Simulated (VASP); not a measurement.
# LiAsPd (P3m1) in VASP: single point with PBEsol

Aim: the single point of LiAsPd with PBEsol.

All numbers are computed with VASP 6.6.1; they aren't measurements. Logs are shortened: lines on timing, memory, paths and dates and some standing lists are left out, and cuts for length are marked.

## Step 1: The cell of the first run

It takes space group P3m1 (No. 156, trigonal). The conventional cell has a = 4.431 Å, b = 4.431 Å, c = 4.534 Å, α = 90.00°, β = 90.00°, γ = 120.00°. Li (site symmetry 3m) has 3 As at 2.56 Å and 3 Pd at 3.32 Å within 3.4 Å. Pd (site symmetry 3m) has 2 As at 2.27 Å within 3.0 Å. As (site symmetry 3m) has 2 Pd at 2.27 Å and 3 Li at 2.56 Å within 3.0 Å.

## Step 2: Single point, PBEsol (mode frozen in, largest shift 0.14 Å)

Contents of INCAR:

```
SYSTEM = LiAsPd
PREC = Accurate
ENCUT = 520
EDIFF = 1E-6
ISMEAR = 1
SIGMA = 0.2
LREAL = .False.
LASPH = .True.
NELM = 80
ALGO = Fast
ISIF = 2
LWAVE = .False.
LCHARG = .True.
GGA = PS
LELF = .True.
LVHAR = .True.
NBANDS = 16
```

Contents of KPOINTS:

```
Automatic mesh
0
Gamma
  12 12 12
  0 0 0
```

Contents of POSCAR:

```
LiAsPd
1.0
    4.4313208462     -0.0000030644      0.0000000000
   -2.2156577692      3.8376379573      0.0000000000
    0.0000000000      0.0000000000      4.5343829912
Li Pd As
1 1 1
Direct
    0.0000000000      0.0000000000      0.4691247960
    0.6666666667      0.3333333333      0.0011764862
    0.6666666667      0.3333333333      0.5011888730
```

Potentials or basis: VASP PAW PBE potentials, release 64 (Li_sv, Pd, As).

Started as:

```sh
cat potpaw_PBE.64/Li_sv/POTCAR potpaw_PBE.64/Pd/POTCAR potpaw_PBE.64/As/POTCAR > POTCAR
mpirun -np 1 vasp_std > vasp.out
```

OUTCAR:

```text
SYSTEM = LiAsPd
   PREC = Accurate
   ENCUT = 520
   EDIFF = 1E-6
   ISMEAR = 1
   LREAL = .False.
   LASPH = .True.
   NELM = 80
   ISIF = 2
   GGA = PS

 ion  position               nearest neighbor table
   1  0.000  0.000  0.469-   3 2.56   3 2.56   3 2.56
   2  0.667  0.333  0.001-   3 2.27   3 2.27
   3  0.667  0.333  0.501-   2 2.27   2 2.27   1 2.56   1 2.56   1 2.56

  LATTYP: Found a hexagonal cell.
 ALAT       =     4.4313208462
 C/A-ratio  =     1.0232576581

  Lattice vectors:

 A1 = (   4.4313208462,  -0.0000030644,   0.0000000000)
 A2 = (  -2.2156577692,   3.8376379573,   0.0000000000)
 A3 = (   0.0000000000,   0.0000000000,   4.5343829912)

Analysis of symmetry for initial positions (statically):
=====================================================================
 Subroutine PRICEL returns:
 Original cell was already a primitive cell.

 Routine SETGRP: Setting up the symmetry group for a
 hexagonal supercell.

 Subroutine GETGRP returns: Found  6 space group operations
 (whereof  6 operations were pure point group operations)
 out of a pool of 24 trial point group operations.

The static configuration has the point symmetry C_3v.

Analysis of symmetry for dynamics (positions and initial velocities):
=====================================================================
 Subroutine PRICEL returns:
 Original cell was already a primitive cell.

 Routine SETGRP: Setting up the symmetry group for a
 hexagonal supercell.

 Subroutine GETGRP returns: Found  6 space group operations
 (whereof  6 operations were pure point group operations)
 out of a pool of 24 trial point group operations.

The dynamic configuration has the point symmetry C_3v.

 Subroutine INISYM returns: Found  6 space group operations
 (whereof  6 operations are pure point group operations),
 and found     1 'primitive' translations

----------------------------------------------------------------------------------------

                                     Primitive cell

  volume of cell :      77.1108

  direct lattice vectors                    reciprocal lattice vectors
     4.431320846 -0.000003064  0.000000000     0.225666440  0.130288372  0.000000000
    -2.215657769  3.837637957  0.000000000     0.000000180  0.260577056  0.000000000
     0.000000000  0.000000000  4.534382991     0.000000000  0.000000000  0.220537172

  length of vectors
     4.431320846  4.431320846  4.534382991     0.260577056  0.260577056  0.220537172

  position of ions in fractional coordinates (direct lattice)
     0.000000000  0.000000000  0.469124796
     0.666666667  0.333333333  0.001176486
     0.666666667  0.333333333  0.501188873

  ion indices of the primitive-cell ions
   primitive index   ion index
                 1           1
                 2           2
                 3           3

----------------------------------------------------------------------------------------

 KPOINTS: Automatic mesh

Automatic generation of k-mesh.
 Grid dimensions read from file:
 generate k-points for:   12   12   12

 Generating k-lattice:

  Cartesian coordinates                     Fractional coordinates (reciprocal lattice)
     0.018805537  0.010857364  0.000000000     0.083333333  0.000000000  0.000000000
     0.000000015  0.021714755  0.000000000     0.000000000  0.083333333  0.000000000
     0.000000000  0.000000000  0.018378098     0.000000000  0.000000000  0.083333333

  Length of vectors
     0.021714755  0.021714755  0.018378098

  Shift w.r.t. Gamma in fractional coordinates (k-lattice)
     0.000000000  0.000000000  0.000000000

 Subroutine IBZKPT returns following result:
 ===========================================

 Found    193 irreducible k-points:

 Following reciprocal coordinates:
            Coordinates               Weight
  0.000000  0.000000  0.000000      1.000000
  0.083333  0.000000  0.000000      6.000000
  0.166667  0.000000  0.000000      6.000000
  0.250000  0.000000  0.000000      6.000000
  0.333333 -0.000000  0.000000      6.000000
  0.416667  0.000000  0.000000      6.000000
[... 16 lines left out ...]
  0.166667  0.000000  0.083333      6.000000
  0.000000  0.166667  0.083333      6.000000
 [... further k-points ...]
   k-points           NKPTS =    193   k-points in BZ     NKDIM =    193   number of bands    NBANDS=     16
   number of dos      NEDOS =    301   number of ions     NIONS =      3
   total plane-waves  NPLWV =  46656
   dimension x,y,z NGX =    36 NGY =   36 NGZ =   36
   dimension x,y,z NGXF=    72 NGYF=   72 NGZF=   72
   ions per type =               1   1   1
   NGX,Y,Z   is equivalent  to a cutoff of  13.51, 13.51, 13.20 a.u.
   NGXF,Y,Z  is equivalent  to a cutoff of  27.01, 27.01, 26.40 a.u.
 SYSTEM =  LiAsPd
   PREC   = accura    normal or accurate (medium, high low for compatibility)
   ISTART =      0    job   : 0-new  1-cont  2-samecut
   ICHARG =      2    charge: 1-file 2-atom 10-const
   ISPIN  =      1    spin polarized calculation?
   LNONCOLLINEAR =      F non collinear calculations
   LSORBIT =      F    spin-orbit coupling
   LASPH  =      T    aspherical Exc in radial PAW
   ENCUT  =  520.0 eV  38.22 Ry    6.18 a.u.   8.24  8.24  8.43*2*pi/ulx,y,z
   NELM   =     80;   NELMIN=  2; NELMDL= -5     # of ELM steps
   EDIFF  = 0.1E-05   stopping-criterion for ELM
   LREAL  =      F    real-space projection
[... 7 lines left out ...]
   TEBEG  =    0.0;   TEEND  =   0.0 temperature during run
   PSTRESS=    0.0 pullay stress
   NELECT =      18.0000    total number of electrons
   NUPDOWN=      -1.0000    fix difference up-down
   EMIN   =  10.00;   EMAX   =-10.00  energy-range for DOS
   EFERMI =   0.00;   METHOD = LEGACY
   ISMEAR =     1;   SIGMA  =   0.20  broadening in eV -4-tet -1-fermi 0-gaus
   EFERMI_NEDOS =   21; number of points for ismear=-14 and -15
   IALGO  =     68    algorithm
   IMIX   =      4    mixing-type and parameters
     AMIX     =   0.40;   BMIX     =  1.00
     AMIX_MAG =   1.60;   BMIX_MAG =  1.00
  volume/ion in A,a.u.               =      25.70       173.46
  Fermi-wavevector in a.u.,A,eV,Ry     =   1.008000  1.904844 13.824394  1.016064
  Thomas-Fermi vector in A             =   2.140840
   LORBIT       =      0    0 simple, 1 ext, 2 COOP (PROOUT), +10 PAW based schemes
   GGA     = PS    functional components
   LHFCALC =     F    Hartree Fock is set to
   AEXX    =    0.0000 exact exchange contribution
   IVDW    =     0    specifies the selected vdW correction
   LEPSILON=     F    determine dielectric tensor
   LRPA    =     F    only Hartree local field effects (RPA)
 non-spin polarized calculation
 RMM-DIIS sequential band-by-band and
 Methfessel and Paxton  Order N= 1 SIGMA  =   0.20
  energy-cutoff  :      520.00
  volume of cell :       77.11
 maximum number of plane-waves:      2099
 NGX is ok and might be reduce to    36
   NGX = 17   NGY = 17   NGZ = 17

 number of electron      18.0000006 magnetization

 Free energy of the ion-electron system (eV)
  ---------------------------------------------------
  ext. energy  EPLUGINS =         0.00000000
  ---------------------------------------------------
  free energy    TOTEN  =       -12.22710952 eV

  energy without entropy =      -12.23013331  energy(sigma->0) =      -12.22811745

 E-fermi :   1.2227     XC(G=0):  -8.3290

 val. band max:        1.2207897589   @ k =  -0.1667   0.5000   0.2500
 cond. band min:       1.2285819693   @ k =   0.3333   0.1667   0.3333
 fundamental gap:      0.0077922104
 Fermi energy:         1.2227077121

 k-point     1 :       0.0000    0.0000    0.0000
  band No.  band energies     occupation
      1     -43.9446      2.00000
      2      -9.5881      2.00000
      3      -1.1275      2.00000
      4      -1.0353      2.00000
      5      -1.0353      2.00000
      6      -0.2250      2.00000
[... 8 lines left out ...]
     15       9.4219      0.00000
     16      10.9362      0.00000

 k-point     2 :       0.0833    0.0000    0.0000
  band No.  band energies     occupation
      1     -43.9446      2.00000
      2      -9.5760      2.00000
      3      -1.1192      2.00000
      4      -1.0485      2.00000
      5      -1.0375      2.00000
      6      -0.2346      2.00000
[... 8 lines left out ...]
     15       9.3340      0.00000
     16      11.0942      0.00000

 k-point     3 :       0.1667    0.0000    0.0000
  band No.  band energies     occupation
      1     -43.9445      2.00000
      2      -9.5426      2.00000
      3      -1.1039      2.00000
      4      -1.0770      2.00000
      5      -1.0434      2.00000
      6      -0.2655      2.00000
[... 8 lines left out ...]
     15       9.0931      0.00000
     16      10.9810      0.00000

 k-point     4 :       0.2500    0.0000    0.0000
  band No.  band energies     occupation
      1     -43.9444      2.00000
      2      -9.4958      2.00000
      3      -1.1302      2.00000
      4      -1.0732      2.00000
      5      -1.0515      2.00000
      6      -0.3310      2.00000
[... 8 lines left out ...]
     15       8.9331      0.00000
     16      10.6352      0.00000

 k-point     5 :       0.3333   -0.0000    0.0000
  band No.  band energies     occupation
      1     -43.9444      2.00000
      2      -9.4476      2.00000
      3      -1.1663      2.00000
      4      -1.0759      2.00000
      5      -1.0596      2.00000
      6      -0.4499      2.00000
[... 8 lines left out ...]
     15       9.6921      0.00000
     16      11.0337      0.00000

 k-point     6 :       0.4167    0.0000    0.0000
  band No.  band energies     occupation
      1     -43.9444      2.00000
      2      -9.4115      2.00000
      3      -1.1922      2.00000
      4      -1.1021      2.00000
      5      -1.0655      2.00000
      6      -0.5630      2.00000
[... 8 lines left out ...]
     15      10.1427      0.00000
     16      11.6573      0.00000

 k-point     7 :       0.5000    0.0000    0.0000
  band No.  band energies     occupation
      1     -43.9444      2.00000
      2      -9.3980      2.00000
      3      -1.2021      2.00000
      4      -1.1194      2.00000
      5      -1.0677      2.00000
      6      -0.6027      2.00000
[... 8 lines left out ...]
     15      10.2183      0.00000
     16      11.7625      0.00000

 k-point     8 :       0.0833    0.0833    0.0000
  band No.  band energies     occupation
      1     -43.9445      2.00000
      2      -9.5532      2.00000
      3      -1.1065      2.00000
      4      -1.0695      2.00000
      5      -1.0421      2.00000
      6      -0.2529      2.00000
[... 8 lines left out ...]
     15       9.1717      0.00000
     16      11.1803      0.00000

 k-point     9 :       0.1667    0.0833    0.0000
  band No.  band energies     occupation
      1     -43.9444      2.00000
      2      -9.5130      2.00000
      3      -1.1152      2.00000
      4      -1.0760      2.00000
      5      -1.0504      2.00000
      6      -0.2934      2.00000
[... 8 lines left out ...]
     15       8.8846      0.00000
     16      10.7171      0.00000
[... 172 lines left out ...]
 k-point    19 :       0.3333    0.3333    0.0000
  band No.  band energies     occupation
      1     -43.9443      2.00000
      2      -9.3729      2.00000
      3      -1.1561      2.00000
      4      -1.1357      2.00000
      5      -0.8917      2.00000
      6      -0.7310      2.00000
[... 8 lines left out ...]
     15       9.6860      0.00000
     16      10.2391      0.00000

 k-point    20 :       0.0000    0.0000    0.0833
  band No.  band energies     occupation
      1     -43.9446      2.00000
      2      -9.5417      2.00000
      3      -1.2713      2.00000
      4      -1.1297      2.00000
      5      -1.1297      2.00000
      6      -0.2205      2.00000
[... 8 lines left out ...]
     15       9.4557      0.00000
     16      11.0000      0.00000

 k-point    21 :       0.0833    0.0000    0.0833
  band No.  band energies     occupation
      1     -43.9446      2.00000
      2      -9.5295      2.00000
      3      -1.2876      2.00000
      4      -1.1338      2.00000
      5      -1.1182      2.00000
      6      -0.2319      2.00000
[... 8 lines left out ...]
     15       9.3040      0.00000
     16      11.1581      0.00000

 k-point    22 :       0.0000    0.0833    0.0833
  band No.  band energies     occupation
      1     -43.9446      2.00000
      2      -9.5295      2.00000
      3      -1.2876      2.00000
      4      -1.1343      2.00000
      5      -1.1179      2.00000
      6      -0.2329      2.00000
[... 8 lines left out ...]
     15       9.2980      0.00000
     16      11.1575      0.00000

 k-point    23 :       0.1667    0.0000    0.0833
  band No.  band energies     occupation
      1     -43.9445      2.00000
      2      -9.4959      2.00000
      3      -1.3330      2.00000
      4      -1.1458      2.00000
      5      -1.0845      2.00000
      6      -0.2612      2.00000
[... 8 lines left out ...]
     15       8.9295      0.00000
     16      10.9968      0.00000

 k-point    24 :       0.0000    0.1667    0.0833
  band No.  band energies     occupation
      1     -43.9445      2.00000
      2      -9.4959      2.00000
      3      -1.3334      2.00000
      4      -1.1466      2.00000
      5      -1.0843      2.00000
      6      -0.2648      2.00000
[... 8 lines left out ...]
     15       8.8673      0.00000
     16      11.1230      0.00000

 [... further k-points ...]
[... 5 lines left out ...]
  --------------------------------------------------------------------------------------
  -------------------------------------------------------------------------------------
  Total       -0.0116904     -0.0116904      0.0317580     -0.0000000     -0.0000000      0.0000000
  in kB       -0.2428984     -0.2428984      0.6598548     -0.0000000     -0.0000000      0.0000000
  external PRESSURE =       0.0580194 kB  Pullay stress =       0.0000000 kB

 VOLUME and BASIS-vectors are now :
 -----------------------------------------------------------------------------
  energy-cutoff  :      520.00
  volume of cell :       77.11
      direct lattice vectors                 reciprocal lattice vectors
     4.431320846 -0.000003064  0.000000000     0.225666440  0.130288372  0.000000000
    -2.215657769  3.837637957  0.000000000     0.000000180  0.260577056  0.000000000
     0.000000000  0.000000000  4.534382991     0.000000000  0.000000000  0.220537172

 POSITION                                       TOTAL-FORCE (eV/Angst)
 -----------------------------------------------------------------------------------
      0.00000      0.00000      2.12719        -0.000000      0.000000     -0.112043
      2.21566      1.27921      0.00533        -0.000000      0.000000      0.064522
      2.21566      1.27921      2.27258         0.000000     -0.000000      0.047520
 -----------------------------------------------------------------------------------
    total drift:                               -0.000000     -0.000000      0.000884

  FREE ENERGIE OF THE ION-ELECTRON SYSTEM (eV)
  ---------------------------------------------------
  free  energy   TOTEN  =       -12.2271095195 eV

  energy  without entropy=      -12.2301333088  energy(sigma->0) =      -12.22811745
```

Run time: 2.6 min. Hardware: 1 thread of Intel Xeon Platinum 8559C (Emerald Rapids), shared host; peak memory 0.41 GiB.

Results:

```yaml
Free_energy: -12.2271 eV
Largest_force: 0.112 eV/Å
Band_gap_on_the_k_mesh: zero (band 9 reaches 2.88 eV, above the bottom of band 10 at 0.47 eV)
```

Forces in eV/Å, atoms in the order of the input:
```
Li   0.000  0.000 -0.112
Pd   0.000  0.000  0.065
As   0.000  0.000  0.048
```

Caveat: the cell differs from its parent crystal (mode frozen in, largest shift 0.14 Å); the cutoff is under 1.25 times the usual one of these potentials, so pressure, stress and relaxed cells hold a basis-set (Pulay) error; the PAW data sets were made with another functional, which shifts forces and pressure a little.
